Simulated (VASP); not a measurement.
Here is the system:

```xyz
3
Lattice="1.9140 -3.3152 0.0000 1.9140 3.3152 0.0000 0.0000 0.0000 6.4821" Properties=species:S:1:pos:R:3 pbc="T T T"
Zr     0.0000     0.0000     0.0000
Se     1.9140     1.1051     1.5858
Se     1.9140    -1.1051     4.8963
```

All values below come from MS2 meta-GGA, VASP's PBE PAW potentials (set 64) (plane waves; VASP). Run with 520 eV cut-off, 7×7×4 Γ-centred mesh, Gaussian smearing of 0.050 eV, potentials Zr_sv Se.

The ions and cell shape at fixed volume are relaxed. Which structure does the run end with?

```xyz
3
Lattice="1.8970 -3.2857 0.0000 1.8970 3.2857 0.0000 0.0000 0.0000 6.5990" Properties=species:S:1:pos:R:3 pbc="T T T"
Zr     0.0000     0.0000     0.0000
Se     1.8970     1.0952     1.5711
Se     1.8970    -1.0952     5.0279
```
Space group P-3m1 (164), at a tolerance of 0.03 Å.

How much energy does the relaxation gain?

The energy (σ→0) changes by -5.2 meV/atom, in 7 ionic steps.

```json
[
 {"step": "1", "E(σ→0) (eV)": "-21.5056", "max force (eV/Å)": "0.312", "pressure (GPa)": "-2.22", "volume (Å³)": "82.26"},
 {"step": "2", "E(σ→0) (eV)": "-21.5135", "max force (eV/Å)": "0.177", "pressure (GPa)": "-1.58", "volume (Å³)": "82.26"},
 {"step": "3", "E(σ→0) (eV)": "-21.5181", "max force (eV/Å)": "0.019", "pressure (GPa)": "-0.65", "volume (Å³)": "82.26"},
 {"step": "4", "E(σ→0) (eV)": "-21.5205", "max force (eV/Å)": "0.000", "pressure (GPa)": "-0.48", "volume (Å³)": "82.26"},
 {"step": "5", "E(σ→0) (eV)": "-21.5210", "max force (eV/Å)": "0.017", "pressure (GPa)": "-0.33", "volume (Å³)": "82.26"},
 {"step": "6", "E(σ→0) (eV)": "-21.5210", "max force (eV/Å)": "0.016", "pressure (GPa)": "-0.34", "volume (Å³)": "82.26"},
 {"step": "7", "E(σ→0) (eV)": "-21.5211", "max force (eV/Å)": "0.004", "pressure (GPa)": "-0.28", "volume (Å³)": "82.26"}
]
```

The compound is ZrSe2 in the 1T layered structure. This cell is one point of a volume scan, at 1.03 of the reference volume. Symmetry was kept, so distortions that lower it aren't found.
